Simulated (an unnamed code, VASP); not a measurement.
# HfGe in two plane-wave programs

Wanted: the spread between two codes on one cell, functional and k mesh. The cell is invented: As first built, before any earlier steps moved the atoms: it takes the Zr structure with all of its atoms replaced by other elements, volume scaled by an estimate. It may not be a known or stable phase. The cell comes out of the VASP series on this material, whose earlier steps may have relaxed, scaled or displaced it; both programs get it as it stands.

Calculated with the unnamed code; plane waves, with VASP 6.6.1 beside it; band structure at PBE and electric field gradients at PBE.

### Step 1. The starting structure

The structure is orthorhombic, space group Cmmm (No. 65). Conventional cell: a = 3.939 Å, b = 4.975 Å, c = 3.837 Å, α = 90.00°, β = 90.00°, γ = 90.00°. Nearest to Hf lie 4 Ge at 2.75 Å. Ge has 4 Hf at 2.75 Å nearest. As first built, before any earlier steps moved the atoms: sites of the Zr structure (space group 229) filled with other elements, volume scaled by an estimate. Farther neighbours are not listed.

### Step 2. VASP: band structure, PBE

The same path points are solved in both programs, so levels can be compared one by one.

Lines of VASP's logs that name or quote its potential files are left out.

The input, INCAR:

```
SYSTEM = HfGe
PREC = Accurate
ENCUT = 410
EDIFF = 1E-06
NELM = 100
ISMEAR = 0
SIGMA = 0.05
LREAL = .FALSE.
ALGO = Normal
GGA = PE
NBANDS = 24
LORBIT = 11
LWAVE = .FALSE.
LCHARG = .FALSE.
```

The input, POSCAR:

```
HfGe
1.0
    1.9695974400     -2.4874511500      0.0000000000
    1.9695974400      2.4874511500      0.0000000000
    0.0000000000      0.0000000000      3.8373207900
Hf Ge
1 1
Direct
    0.5000000000      0.5000000000      0.0000000000
    0.0000000000      0.0000000000      0.5000000000
```

The input, KPOINTS:

```
Automatic mesh
0
Gamma
7 7 6
0 0 0
```

The input, KPOINTS_OPT:

```
Line mode
16
Line-mode
Reciprocal
  0.00000000   0.00000000   0.00000000 GAMMA
  0.40674216   0.40674216   0.00000000 X

  0.40674216   0.40674216   0.00000000 X
  0.00000000   0.50000000   0.00000000 S

  0.00000000   0.50000000   0.00000000 S
  0.00000000   0.50000000   0.50000000 R

  0.00000000   0.50000000   0.50000000 R
  0.40674216   0.40674216   0.50000000 A

  0.40674216   0.40674216   0.50000000 A
  0.00000000   0.00000000   0.50000000 Z

  0.00000000   0.00000000   0.50000000 Z
  0.00000000   0.00000000   0.00000000 GAMMA

  0.00000000   0.00000000   0.00000000 GAMMA
 -0.50000000   0.50000000   0.00000000 Y

 -0.50000000   0.50000000   0.00000000 Y
 -0.40674216   0.59325784   0.00000000 X1

 -0.40674216   0.59325784   0.00000000 X1
 -0.40674216   0.59325784   0.50000000 A1

 -0.40674216   0.59325784   0.50000000 A1
 -0.50000000   0.50000000   0.50000000 T

 -0.50000000   0.50000000   0.50000000 T
 -0.50000000   0.50000000   0.00000000 Y

  0.00000000   0.00000000   0.50000000 Z
 -0.50000000   0.50000000   0.50000000 T
```

Potentials, in the order of the species: Hf_pv and Ge_d (PBE family, release 64).

Command:

```sh
mpirun -np 1 vasp_std
```

Numbers of over 12 decimals in the logs are rounded to 6 here.

Log:

```text
[banner, memory and clock lines left out]
running    1 mpi-ranks, on    1 nodes
 distrk:  each k-point on    1 cores,    1 groups
 distr:  one band on    1 cores,    1 groups

 POSCAR found type information on POSCAR HfGe
 POSCAR found :  2 types and       2 ions
 LDA part: xc-table for (Slater+PW92), standard interpolation
 POSCAR, INCAR and KPOINTS ok, starting setup
 FFT: planning ... GRIDC
 FFT: planning ... GRID_SOFT
 FFT: planning ... GRID
 WAVECAR not read
 entering main loop
       N       E                     dE             d eps       ncg     rms          rms(c)
DAV:   1     0.133755868391E+03    0.13376E+03   -0.10339E+04  3888   0.196E+03
DAV:   2    -0.303891852338E+00   -0.13406E+03   -0.12701E+03  3384   0.453E+02
DAV:   3    -0.156789659416E+02   -0.15375E+02   -0.15279E+02  3808   0.803E+01
DAV:   4    -0.159897877620E+02   -0.31082E+00   -0.31074E+00  3432   0.120E+01
DAV:   5    -0.159931898984E+02   -0.34021E-02   -0.34021E-02  3696   0.146E+00    0.406E+01
DAV:   6    -0.154392984105E+02    0.55389E+00   -0.97607E-01  4280   0.441E+00    0.265E+01
DAV:   7    -0.153807015434E+02    0.58597E-01   -0.39448E-01  3824   0.513E+00    0.260E+00
DAV:   8    -0.153663423012E+02    0.14359E-01   -0.45807E-02  3288   0.122E+00    0.722E-01
DAV:   9    -0.153657715453E+02    0.57076E-03   -0.53100E-03  4264   0.682E-01    0.383E-01
DAV:  10    -0.153657411310E+02    0.30414E-04   -0.15291E-04  3288   0.755E-02    0.123E-01
DAV:  11    -0.153657440263E+02   -0.28953E-05   -0.10785E-05  4216   0.339E-02    0.144E-02
DAV:  12    -0.153657438782E+02    0.14817E-06   -0.55807E-07  2200   0.612E-03
   1 F= -.15365744E+02 E0= -.15365441E+02  d E =-.606023E-03
 Start KPOINTS_OPT (optional k-point list driver)
k-point batch [1-64\192]
       N       E                     dE             ncg
DAV:   1    -0.957092902798E+04   -0.56153E+05     3848
DAV:   2    -0.184407836888E+05   -0.88699E+04     3472
DAV:   3    -0.194112575718E+05   -0.97047E+03     3736
DAV:   4    -0.194312076087E+05   -0.19950E+02     3328
DAV:   5    -0.194314343999E+05   -0.22679E+00     3632
DAV:   6    -0.194314389967E+05   -0.45968E-02     3464
DAV:   7    -0.194314391203E+05   -0.12361E-03     3712
DAV:   8    -0.194314391239E+05   -0.35836E-05     2648
DAV:   9    -0.194314391242E+05   -0.34461E-06     2248
[...]
k-point batch [129-192\192]
       N       E                     dE             ncg
DAV:   1    -0.943708376097E+04   -0.66945E+05     3800
DAV:   2    -0.184249371967E+05   -0.89879E+04     3384
DAV:   3    -0.194451152099E+05   -0.10202E+04     3768
DAV:   4    -0.194668414037E+05   -0.21726E+02     3344
DAV:   5    -0.194670760777E+05   -0.23467E+00     3688
DAV:   6    -0.194670807082E+05   -0.46305E-02     3464
DAV:   7    -0.194670808280E+05   -0.11974E-03     3752
DAV:   8    -0.194670808313E+05   -0.32973E-05     2496
DAV:   9    -0.194670808316E+05   -0.32333E-06     2328
```

Hardware: 1 MPI rank of Intel Xeon 6975P-C (Granite Rapids), shared host.

From OUTCAR (step 2):

```text
ion  position               nearest neighbor table
   1  0.500  0.500  0.000-   2 2.75   2 2.75   2 2.75   2 2.75   2 3.14   2 3.14   2 3.14   2 3.14

  LATTYP: Found a base centered orthorhombic cell.
 ALAT       =     3.9391948800
 B/A-ratio  =     1.2629236307
 C/A-ratio  =     0.9741383473

 Subroutine GETGRP returns: Found  8 space group operations
 (whereof  8 operations were pure point group operations)

The static configuration has the point symmetry D_2h.

 Found     64 irreducible k-points:

   k-points           NKPTS =     64   k-points in BZ     NKDIM =     64   number of bands    NBANDS=     24

   dimension x,y,z NGX =    24 NGY =   24 NGZ =   28
   dimension x,y,z NGXF=    48 NGYF=   48 NGZF=   56

   ENCUT  =  410.0 eV  30.13 Ry    5.49 a.u.   5.24  5.24  6.34*2*pi/ulx,y,z

   NELECT =      24.0000    total number of electrons

 k-points in reciprocal lattice and weights: Automatic mesh
   0.00000000  0.00000000  0.00000000       0.003
   0.14285714  0.00000000  0.00000000       0.014
   0.28571429 -0.00000000  0.00000000       0.014
   0.42857143  0.00000000  0.00000000       0.014
   0.14285714  0.14285714  0.00000000       0.007
   0.28571429  0.14285714  0.00000000       0.014
   0.42857143  0.14285714  0.00000000       0.014
  -0.42857143  0.14285714  0.00000000       0.014
  -0.28571429  0.14285714  0.00000000       0.014
[...]
0.42857143  0.42857143  0.50000000       0.007
  -0.42857143  0.42857143  0.50000000       0.007

 average (electrostatic) potential at core
       1 -35.9735       2 -72.3346

 E-fermi :   6.4925

 k-point     1 :       0.0000    0.0000    0.0000
  band No.  band energies     occupation
    ...
      8     -17.6276      2.00000
      9      -5.0413      2.00000
     10       4.3323      2.00000
     11       5.5879      2.00000
     12       6.0350      2.00000
     13       9.2902      0.00000
     14       9.6745      0.00000
     15       9.6897      0.00000
     16      10.4330      0.00000
     17      10.4357      0.00000
    ...

 k-point     2 :       0.1429    0.0000    0.0000
  band No.  band energies     occupation
    ...
      8     -17.6256      2.00000
      9      -4.6757      2.00000
     10       4.6310      2.00000
     11       5.2301      2.00000
     12       5.5042      2.00000
     13       8.2205      0.00000
     14       9.0182      0.00000
     15       9.8710      0.00000
     16      10.4959      0.00000
     17      11.5570      0.00000
    ...

 k-point     3 :       0.2857   -0.0000    0.0000
  band No.  band energies     occupation
    ...
      8     -17.6196      2.00000
      9      -3.6417      2.00000
     10       3.1981      2.00000
     11       4.6544      2.00000
     12       5.1077      2.00000
     13       8.1466      0.00000
     14       9.1543      0.00000
     15       9.9888      0.00000
     16      11.7569      0.00000
     17      12.3234      0.00000
    ...

  Total        0.0106160      0.0104886      0.0003937      0.0000000      0.0000000      0.0000000
  in kB        0.4523581      0.4469282      0.0167746      0.0000000      0.0000000      0.0000000
  external PRESSURE =       0.3053537 kB  Pullay stress =       0.0000000 kB

  energy-cutoff  :      410.00
  volume of cell :       37.60
      direct lattice vectors                 reciprocal lattice vectors
     1.969597440 -2.487451150  0.000000000     0.253858981 -0.201008973  0.000000000
     1.969597440  2.487451150  0.000000000     0.253858981  0.201008973  0.000000000
     0.000000000  0.000000000  3.837320790     0.000000000  0.000000000  0.260598489

 POSITION                                       TOTAL-FORCE (eV/Angst)
 -----------------------------------------------------------------------------------
      1.96960      0.00000      0.00000        -0.000000      0.000000      0.000000
      0.00000      0.00000      1.91866         0.000000     -0.000000      0.000000
 -----------------------------------------------------------------------------------
    total drift:                               -0.000000     -0.000000     -0.000000

  FREE ENERGIE OF THE ION-ELECTRON SYSTEM (eV)
  ---------------------------------------------------
  free  energy   TOTEN  =       -15.3657438782 eV

  energy  without entropy=      -15.3651378552  energy(sigma->0) =      -15.36544087

 total charge
# of ion       s       p       d       tot
------------------------------------------
    1        0.305   6.370   1.654   8.329
    2        1.153   1.258  10.021  12.432
--------------------------------------------------
tot          1.458   7.628  11.675  20.761

[... 3 further parts left out ...]
```

The k-mesh is coarse for a metal. Spin-orbit coupling is off here; with elements this heavy it splits and shifts levels by tenths of an eV or more. Harder data sets than Hf_pv exist (the GW ones), and pressures, volumes and forces can shift noticeably with them.

### Step 3. The unnamed code: band structure, PBE

The unnamed code runs on its default PAW (the set named soft_2) files.

The same cell, functional, mesh and smearing now go to the unnamed code, which takes its cutoff from its data sets.

The input, input.yaml:

```yaml
crystal:
  lattice:
    - [1.96959744, -2.48745115, 0.0]
    - [1.96959744, 2.48745115, 0.0]
    - [0.0, 0.0, 3.83732079]
  atoms:
    - { symbol: Hf, position: [0.5, 0.5, 0.0] }
    - { symbol: Ge, position: [0.0, 0.0, 0.5] }
hamiltonian:
  xc: pbe
  pseudopotentials: { kind: paw }
kpoints:
  mp_grid: { grid: [7, 7, 6] }
  band_path:
    path:
      - [0.0, 0.0, 0.0]
      - [0.1627, 0.1627, 0.0]
      - [0.35251, 0.35251, 0.0]
      - [0.32539, 0.42539, 0.0]
      - [0.13558, 0.46891, 0.0]
      - [0.0, 0.5, 0.0]
      - [0.0, 0.5, 0.23333]
      - [0.0, 0.5, 0.46667]
      - [0.10846, 0.47513, 0.5]
      - [0.29828, 0.43161, 0.5]
      - [0.37963, 0.37963, 0.5]
      - [0.18981, 0.18981, 0.5]
      - [0.0, 0.0, 0.5]
      - [0.0, 0.0, 0.33333]
      - [0.0, 0.0, 0.1]
      - [-0.06667, 0.06667, 0.0]
      - [-0.3, 0.3, 0.0]
      - [-0.5, 0.5, 0.0]
      - [-0.4627, 0.5373, 0.0]
      - [-0.41918, 0.58082, 0.0]
      - [-0.40674, 0.59326, 0.1]
      - [-0.40674, 0.59326, 0.33333]
      - [-0.40674, 0.59326, 0.5]
      - [-0.45026, 0.54974, 0.5]
      - [-0.49378, 0.50622, 0.5]
      - [-0.5, 0.5, 0.36667]
      - [-0.5, 0.5, 0.13333]
      - [-0.03333, 0.03333, 0.5]
      - [-0.26667, 0.26667, 0.5]
      - [-0.5, 0.5, 0.5]
    npoints: 1
scf:
  occupations: { method: gaussian, width: 0.05 }
  n_extra_bands: 7
output:
  forces: true
  stress: true
  eigenvalues: true
```

Command:

```sh
dft run input.yaml --threads 2 --pin off --max-ram 4608MiB --backend cpu --events-out ev --progress --plain --runs-dir out
```

Log:

```text
scf.n_extra_bands = 7 over 20 filled bands (N_el = 40.0): the run solves 27 bands
Engine: dft, aarch64-unknown-linux-gnu
Pseudopotentials: kind: paw
Pseudopotential: Hf, paw, valence charge 26, recommended cutoff 420 eV (normal), Hf.paw
Pseudopotential: Ge, paw, valence charge 14, recommended cutoff 420 eV (normal), Ge.paw
Functional definition: PBE
  parameter kappa = 0.804
  parameter beta = 0.066725
  exchange = pbe_x(kappa = kappa, mu = beta*pi^2/3)
  correlation = pbe_c(beta = beta)
Crystal: 2 atoms, lattice volume = 37.600 Å³
Basis set: ecut = 420 eV, 751 PW (Γ), exchange–correlation on 48×48×54 points (8 copies of the dense FFT grid, shifted against one another)
Bands: 27, of which v1, the nominal top of the filled ones, is band 20 counted from 1 (19 counted from 0)
Symmetry: 8 space group operations
Space group: Cmmm (ITA 65), of the structure as read, at distance tolerance 3.4e-5 Å
k-points: 64 of 294
Non-local potential: Hf, projectors of the file, l = 0: 3, l = 1: 2, l = 2: 2, l = 3: 3
Non-local potential: Ge, projectors of the file, l = 0: 2, l = 1: 2, l = 2: 3, l = 3: 1
PAW form: soft (Blöchl's): semilocal exchange-correlation on the pseudo side does not see the compensation charge
PAW one-centre angular grid: Hf, 590 points (default); XC on 64 Gauss nodes
PAW one-centre angular grid: Ge, 590 points (default); XC on 64 Gauss nodes
Initial density: superposition of atomic densities (neutral atoms: chi_scale 0, normalization atom), corrected by the library's trained network
Initial wavefunctions: pseudopotential atomic-orbital guess
Functional: x = pbe(κ = 0.804, μ = 0.219515), c = pbe(β = 0.066725)
SCF iter   1: F=—  HF=-20017.261204 eV  |F-HF|=—  |Δ(HF+E_count)|=         —  Δρ=3.84e-3  dr2=6.00e-3  ethr=1.77e-3  ⟨swp⟩=5.2  Hψ=6343  notcnv=0  defer=25
preconditioner: auto → none  [insulator: Δε(μ)=0.072 eV  Ē_g=21.584 eV  σ=0.050 eV  W_gap=0.69  n_scr=16 (ndim 8)  ℏωp=37.3 eV  f_vac=0.000  D(μ)=0.44/eV (n_scr^D=0)  ε∞_Penn≈4.0]
SCF iter   2: F=—  HF=-20017.260100 eV  |F-HF|=—  |Δ(HF+E_count)|=   1.10e-3  Δρ=1.66e-3  dr2=7.66e-4  ethr=1.50e-5  ⟨swp⟩=2.0  Hψ=2403  notcnv=0  defer=44
SCF iter   3: F=—  HF=-20017.260104 eV  |F-HF|=—  |Δ(HF+E_count)|=   3.34e-6  Δρ=2.98e-4  dr2=1.63e-5  ethr=1.92e-6  ⟨swp⟩=2.0  Hψ=1871  notcnv=0  defer=44
SCF iter   4: F=—  HF=-20017.260079 eV  |F-HF|=—  |Δ(HF+E_count)|=   2.48e-5  Δρ=9.85e-5  dr2=1.85e-6  ethr=4.08e-8  ⟨swp⟩=2.0  Hψ=2889  notcnv=0  defer=44
SCF iter   5: F=—  HF=-20017.260078 eV  |F-HF|=—  |Δ(HF+E_count)|=   5.93e-7  Δρ=2.61e-5  dr2=1.21e-7  ethr=4.63e-9  ⟨swp⟩=2.0  Hψ=2906  notcnv=0  defer=44
SCF iter   6: F=-20017.260078 eV  HF=-20017.260078 eV  |F-HF|=6.61e-9  |Δ(HF+E_count)|=   2.86e-8  Δρ=6.26e-6  dr2=7.54e-9  ethr=2.50e-10  ⟨swp⟩=7.9  Hψ=7066  notcnv=0
SCF 1 converged in 6 iterations: F = -20017.260078 eV  dr2 = 7.54e-9
  greatest PAW one-centre occupation: 0.998 electrons in one spin orbital (limit 2), on the Ge atom at site 1 (counted from 0), in its partial waves of l = 2
NSCF: frozen V_eff on 30 k-points
SCF converged after 6 iterations
Free energy (F): -20017.260078 eV
Harris-Foulkes:  -20017.260078 eV  (|F-HF|=6.61e-9)
Internal energy: -20017.259484 eV  (E = F + TS)
E sigma→0 (E₀):  -20017.259781 eV
Entropy (-TS):   -0.000594 eV (-0.297 meV/atom)
Fermi energy:    17.581350 eV
--- Per-component energies (eV) ---
  E_band       = -47.077484
  E_kinetic    = 536.291207
  E_local      = -7179.815490  (includes V_loc(G=0)·N_el)
  E_nonlocal   = -826.740095
  E_hartree    = 3321.213907
  E_xc         = -376.456848
  E_vxc        = -332.079237  (∫ρ·V_xc dr)
  E_paw        = -8946.071183  (= ΣΔE_a)
  E_vpaw       = 1112.839376  (= ΣTr[D̂ρ^β])
  E_aug_tail   = 0.000278  (compensation charges beyond the density's cutoff)
  E_ewald      = -6545.681261
  E_smearing   = -0.000594  (= −TS)
  E_closure    = -0.000000  (closes the sum)
  Σ components = -20017.260078   (vs F -20017.260078, Δ=0.00e0)
--- Forces (eV/Å), atoms counted from 1 ---
  atom   1  Hf     0.00000000     0.00000000     0.00000000
  atom   2  Ge     0.00000000     0.00000000     0.00000000
  max |Σ_I F_I| component: 3.94e-31 eV/Å
--- Stress (GPa, compression-positive) ---
        0.552543       0.000000       0.000000
        0.000000       0.656403       0.000000
        0.000000       0.000000       0.588710
  P = ⅓ Tr σ = 0.5992 GPa (5.992 kbar)
--- Band table (eV; the first three rows and the last of 64) ---
  k-point 0: bands = [... 16 lower, 6.0435, 15.4130, 16.6624, 17.1346, 20.3671, 20.7678, 20.7733, 21.5162, ... 3 higher]
  k-point 1: bands = [... 16 lower, 6.3700, 14.0290, 16.7452, 17.9605, 18.7659, 20.6248, 20.8654, 22.5564, ... 3 higher]
  k-point 2: bands = [... 16 lower, 7.2243, 12.0138, 16.9234, 17.6466, 19.1017, 19.9862, 21.0549, 23.6527, ... 3 higher]
  k-point 63: bands = [... 16 lower, 10.9574, 13.3584, 13.8076, 14.3165, 19.3793, 21.2021, 21.3096, 22.3251, ... 3 higher]
```

Run time: 2.5 s. Hardware: 2 threads of Arm Neoverse V2, shared host; peak memory 0.35 GiB.

### Step 4. Side by side

Known differences besides the PAW data sets themselves: the data sets hold 40 valence electrons in the unnamed code (default PAW (the set named soft_2) files) and 24 in VASP; the cutoff is 420 eV in the unnamed code and 410 eV in VASP; VASP leaves aspherical gradient terms in its spheres out (LASPH is not set), the unnamed code keeps them. Total energies have different zeros and are not compared.

Compared:

```tsv
quantity	unnamed code	VASP	difference
pressure (GPa)	0.60	0.03	+0.57
```

Levels from 3 eV below to 2 eV above the Fermi level differ by 8 meV r.m.s. and 18 meV at most; each VASP level is matched to the nearest of the unnamed code, which flatters the figure a little.

(Continued in part 2 of 2.)

[Lines on the potential files, build, host, timing and source positions are cut from VASP's logs without a mark.]

[Logs are printed without paths, hosts, clocks, repeated set-up lines and the standing remarks that a program may print on its own settings, such as how far it seeks lower states.]

[Hosts, paths, dates, database ids (printed as entryN), source tags and the programs' standing remarks are cut or masked in the printed files.]
